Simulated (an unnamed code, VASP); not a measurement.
# Cross-check of MgI2 between VASP and the unnamed code, part 2 of 2

One calculation is typed for both programs; each brings its own data sets. How far apart do they land? Of the first pair: The structure shown is the start of the unnamed-code relaxation below; VASP solves that cell, so the two are compared at the walk's first step.

VASP 6.6.1 and the unnamed code.

So far: Set-up; the unnamed code: relaxation, PBEsol with D3(BJ); VASP: single point, PBEsol with D3(BJ), start cell, pair 1.

**3. VASP: single point, PBEsol with D3(BJ), start cell, pair 1 (continued)**

Level of this step: PBEsol with D3(BJ); plane waves and PAW (Mg, I) (VASP).

Numbers of over 12 decimals in the logs are rounded to 6 here.

OUTCAR, selected parts (step 3):

```text
ion  position               nearest neighbor table
   1  0.000  0.000  0.500-   2 2.95   3 2.95   3 2.95   2 2.95   3 2.95   2 2.95
   2  0.333  0.667  0.549-   1 2.95   1 2.95   1 2.95
   3  0.667  0.333  0.451-   1 2.95   1 2.95   1 2.95

  LATTYP: Found a hexagonal cell.
 ALAT       =     4.2100000000
 C/A-ratio  =     8.0522565321

 Subroutine GETGRP returns: Found 12 space group operations
 (whereof 12 operations were pure point group operations)

The static configuration has the point symmetry D_3d.

 Found      7 irreducible k-points:

   k-points           NKPTS =      7   k-points in BZ     NKDIM =      7   number of bands    NBANDS=     14

   dimension x,y,z NGX =    32 NGY =   32 NGZ =  252
   dimension x,y,z NGXF=    64 NGYF=   64 NGZF=  504

   ENCUT  =  520.0 eV  38.22 Ry    6.18 a.u.   7.83  7.83 63.03*2*pi/ulx,y,z

   NELECT =      16.0000    total number of electrons

 k-points in reciprocal lattice and weights: Automatic mesh
   0.00000000  0.00000000  0.00000000       0.028
   0.16666667 -0.00000000  0.00000000       0.167
   0.33333333 -0.00000000  0.00000000       0.167
   0.50000000 -0.00000000  0.00000000       0.083
   0.16666667  0.16666667  0.00000000       0.167
   0.33333333  0.16666667  0.00000000       0.333
   0.33333333  0.33333333  0.00000000       0.056

 dipolmoment           0.000000      0.000000      0.000000 electrons x Angstroem

 average (electrostatic) potential at core
       1 -45.4897       2 -99.0936       3 -99.0936

 E-fermi :  -3.0135

 k-point     1 :       0.0000    0.0000    0.0000
  band No.  band energies     occupation
    ...
      4      -5.3717      2.00000
      5      -5.0928      2.00000
      6      -5.0928      2.00000
      7      -4.8186      2.00000
      8      -4.8186      2.00000
      9      -0.8930      0.00000
     10      -0.0426      0.00000
     11       1.3527      0.00000
     12       1.3821      0.00000
     13       1.7513      0.00000
    ...

 k-point     2 :       0.1667   -0.0000    0.0000
  band No.  band energies     occupation
    ...
      4      -6.0862      2.00000
      5      -5.5491      2.00000
      6      -5.3750      2.00000
      7      -5.2473      2.00000
      8      -4.8905      2.00000
      9      -0.2440      0.00000
     10       0.5994      0.00000
     11       1.3030      0.00000
     12       1.4444      0.00000
     13       1.9549      0.00000
    ...

 k-point     3 :       0.3333   -0.0000    0.0000
  band No.  band energies     occupation
    ...
      4      -7.1969      2.00000
      5      -6.2060      2.00000
      6      -5.7819      2.00000
      7      -5.2993      2.00000
      8      -5.1122      2.00000
      9      -0.7940      0.00000
     10       0.6412      0.00000
     11       1.2175      0.00000
     12       2.1615      0.00000
     13       2.3792      0.00000
    ...

 Edisp (eV)   -0.56096

  Total      -1.44954    -1.44954    -0.65024     0.00000     0.00000     0.00000
  in kB      -4.46320    -4.46320    -2.00211     0.00000     0.00000     0.00000
  external pressure =       -3.64 kB  Pullay stress =        0.00 kB

  energy-cutoff  :      520.00
  volume of cell :      520.35
      direct lattice vectors                 reciprocal lattice vectors
     4.210000000  0.000000000  0.000000000     0.237529691  0.137137829  0.000000000
    -2.105000000  3.645967000  0.000000000     0.000000000  0.274275659  0.000000000
     0.000000000  0.000000000 33.900000000     0.000000000  0.000000000  0.029498525

 POSITION                                       TOTAL-FORCE (eV/Angst)
 -----------------------------------------------------------------------------------
      0.00000      0.00000     16.95000         0.000000      0.000000      0.000000
     -0.00000      2.43065     18.62000         0.000000      0.000000     -0.193768
      2.10500      1.21532     15.28000        -0.000000     -0.000000      0.193768
 -----------------------------------------------------------------------------------
    total drift:                               -0.000000      0.000000     -0.000000

  FREE ENERGIE OF THE ION-ELECTRON SYSTEM (eV)
  ---------------------------------------------------
  free  energy   TOTEN  =        -8.9426637506 eV

  energy  without entropy=       -8.9426637506  energy(sigma->0) =       -8.94266375

 vacuum level on the upper side and lower side of the slab         1.692         1.692

 total charge
# of ion       s       p       d       tot
------------------------------------------
    1        0.136   0.106   0.026   0.268
    2        1.503   2.806   0.011   4.320
    3        1.503   2.806   0.011   4.320
--------------------------------------------------
tot          3.142   5.718   0.048   8.909

[... 3 further parts left out ...]
```

**4. Side by side**

Known differences besides the potentials themselves: the unnamed code cuts the interaction across the vacuum, VASP repeats the sheet with a dipole correction (LDIPOL); the data sets hold 44 valence electrons in the unnamed code (on its default PAW (the set named soft_2) files) and 16 in VASP; the cutoff is 420 eV in the unnamed code and 520 eV in VASP; the unnamed code makes its cores anew for this functional, VASP keeps those of its PBE data sets. Total energies have different zeros and are not compared.

Forces (eV/Å; atoms numbered as in POSCAR):

```tsv
atom	unnamed code x, y, z	VASP x, y, z
Mg1	0.000, 0.000, 0.000	0.000, 0.000, 0.000
I2	0.000, 0.000, -0.189	0.000, 0.000, -0.194
I3	0.000, 0.000, 0.189	0.000, 0.000, 0.194
```

The forces differ by 2.2 meV/Å r.m.s., which is 2.4 % of the r.m.s. force of 0.091 eV/Å (both taken over all components). Where the cell holds vacuum, a pressure given here is an average over it and none of the material.

**5. The unnamed code: relaxation, PBEsol with D3(BJ)**

This run makes the geometry at which the two programs are then compared.

The structure compared here is the end of the unnamed-code relaxation.

This is the run of step 2 again, met here at its other cell.

**6. VASP: single point, PBEsol with D3(BJ), relaxed cell, pair 2**

The same cell, functional, mesh and smearing now go to VASP, with its own data sets.

INCAR reads:

```
SYSTEM = MgI2
PREC = Accurate
ENCUT = 520
EDIFF = 1E-06
NELM = 120
ISMEAR = -1
SIGMA = 0.02
LREAL = .FALSE.
ALGO = Normal
GGA = PS
IVDW = 12
NBANDS = 14
LORBIT = 11
LWAVE = .FALSE.
LCHARG = .FALSE.
ISIF = 2
LDIPOL = .TRUE.
IDIPOL = 3
DIPOL = 0.5 0.5 0.5
LVHAR = .TRUE.
LASPH = .TRUE.
GGA_COMPAT = .FALSE.
EFERMI = MIDGAP
NELMDL = -8
```

POSCAR reads:

```
MgI2
1.0
    4.0722388092      0.0000000000      0.0000000000
   -2.0361194046      3.5266622590      0.0000000000
    0.0000000000      0.0000000000     33.9000000000
Mg I
1 2
Direct
    0.0000000000      0.0000000000      0.5000000000
    0.3333333333      0.6666666667      0.5495383025
    0.6666666667      0.3333333333      0.4504616975
```

KPOINTS reads:

```
Automatic mesh
0
Gamma
6 6 1
0 0 0
```

Potentials, in the order of the species: Mg and I (PBE family, release 64).

Command:

```console
$ mpirun -np 1 vasp_std
```

Output:

```text
[banner, memory and clock lines left out]
running    1 mpi-ranks, on    1 nodes
[...]
[... a notice as in an earlier step ...]

 LDA part: xc-table for (Slater+PW92), standard interpolation
 POSCAR, INCAR and KPOINTS ok, starting setup
[...]
entering main loop
       N       E                     dE             d eps       ncg     rms          rms(c)
DAV:   1     0.120686161454E+03    0.12069E+03   -0.40969E+03   196   0.730E+02
DAV:   2     0.753842647366E+01   -0.11315E+03   -0.10374E+03   372   0.117E+02
DAV:   3    -0.795851051090E+01   -0.15497E+02   -0.15398E+02   262   0.566E+01
DAV:   4    -0.852525612393E+01   -0.56675E+00   -0.56639E+00   256   0.137E+01
[...]
DAV:  22    -0.839234887302E+01   -0.48737E-05   -0.69622E-08   188   0.978E-04    0.108E-03
DAV:  23    -0.839235058579E+01   -0.17128E-05   -0.29055E-08   188   0.546E-04    0.119E-04
DAV:  24    -0.839235118224E+01   -0.59645E-06   -0.44189E-09   188   0.258E-04
   1 F= -.89906654E+01 E0= -.89906654E+01  d E =0.000000E+00
```

Hardware: 1 MPI rank of Intel Xeon Platinum 8375C at 2.90GHz (Ice Lake), shared host.

OUTCAR, selected parts (step 6):

```text
 Edisp (eV)   -0.59831

  Total      -0.01390    -0.01390    -0.01829     0.00000     0.00000     0.00000
  in kB      -0.04573    -0.04573    -0.06020     0.00000     0.00000     0.00000
  external pressure =       -0.05 kB  Pullay stress =        0.00 kB

 POSITION                                       TOTAL-FORCE (eV/Angst)
 -----------------------------------------------------------------------------------
      0.00000      0.00000     16.95000        -0.000000      0.000000      0.000000
     -0.00000      2.35111     18.62935        -0.000000      0.000000     -0.004317
      2.03612      1.17555     15.27065         0.000000     -0.000000      0.004317
 -----------------------------------------------------------------------------------
    total drift:                                0.000000     -0.000000      0.000000

  FREE ENERGIE OF THE ION-ELECTRON SYSTEM (eV)
  ---------------------------------------------------
  free  energy   TOTEN  =        -8.9906653966 eV

  energy  without entropy=       -8.9906653966  energy(sigma->0) =       -8.99066540

[... 1 part as in an earlier step ...]

[... 2 further parts left out ...]
[key lines of the parts left out:]
E-fermi :  -2.6950
```

**7. Differences**

What differs besides the data sets and the points named for the pairs above, as far as they apply: the data sets hold 44 valence electrons in the unnamed code (on its default PAW (the set named soft_2) files) and 16 in VASP. Total energies have different zeros and are not compared.

The two programs side by side:

```tsv
quantity	unnamed code	VASP	difference
gap on the k mesh (eV)	3.586	3.574	+0.012
```

The largest component of a force difference here is 3 meV/Å. A gap on the mesh is an upper bound, since the band edges may lie between its points. Where the cell holds vacuum, a pressure given here is an average over it and none of the material.

**8. Results**

```json
{"r.m.s. force difference (single point, PBEsol with D3(BJ), start cell, pair 1)": "2.2 meV/Å", "difference in gap on the k mesh (single point, PBEsol with D3(BJ), relaxed cell, pair 2)": "0.012 eV"}
```

In words: The r.m.s. force difference is 2.2 meV/Å (single point, PBEsol with D3(BJ), start cell, pair 1), within the 12 meV/Å picked in this series as the mark of a large difference. The data sets hold unlike numbers of valence electrons (44 in the unnamed code and 16 in VASP), so part of the differences may come from the potentials. How closely two codes agree says nothing of how well the functional describes the real material.

[Lines on the potential files, build, host, timing and source positions are cut from VASP's logs without a mark.]

[Logs are printed without paths, hosts, clocks, repeated set-up lines and the standing remarks that a program may print on its own settings, such as how far it seeks lower states.]

[Hosts, paths, dates, database ids (printed as entryN), source tags and the programs' standing remarks are cut or masked in the printed files.]

[VASP runs that did not converge can be left out without a line of their own.]
